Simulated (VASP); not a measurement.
All values below come from PBE GGA, VASP's PBE PAW potentials (set 64) (plane waves; VASP).

VASP ran on this input.

### INCAR
```
# general
SYSTEM  = InP
PREC    = Accurate
ENCUT   = 400
LREAL   = .FALSE.   # projection in real space or not
LASPH   = .TRUE.   # aspherical one-centre terms

# electronic loop
EDIFF   = 1E-6   # SCF stop (eV)
NELM    = 100   # most electronic steps
ALGO    = Normal   # blocked Davidson
LMAXMIX = 4   # l cut-off of mixed one-centre charges

# smearing
ISMEAR  = 0   # Gaussian
SIGMA   = 0.05

# functional
GGA     = PE   # PBE

# ions
ISIF    = 2   # forces and stress, cell fixed

# output
LWAVE   = .FALSE.
LCHARG  = .FALSE.
```

### POSCAR
```
InP
1
    0.0000000000     2.9246980000     2.9939660000
    2.8604490000     0.0000000000     2.9939660000
    2.8604490000     2.9246980000     0.0000000000
In P
1 1
Direct
  0.0000000000   0.0000000000   0.0000000000
  0.2354160000   0.2645840000   0.2645840000
```

**KPOINTS**
```
K-points
0
G
 7 7 7
0 0 0
```

POTCAR, in this order: In_d P (PBE.64 set). Program: vasp_std.

Task: What will the output report for the number of irreducible k-points (NKPTS), number of bands (NBANDS), largest plane-wave count, number of space-group operations, FFT grid (NGX, NGY, NGZ)?

Result: 
The number of irreducible k-points (NKPTS) is 100 and the number of bands (NBANDS) is 13. The largest plane-wave count is 922, the number of space-group operations is 2 and the FFT grid (NGX, NGY, NGZ) comes out as 28 × 28 × 28.

The compound is InP in a distorted zinc blende structure: the cell is strained from cubic to face-centred orthorhombic and the atoms are displaced from their ideal sites, which leaves only the point symmetry C2. The cell was not relaxed at this level.
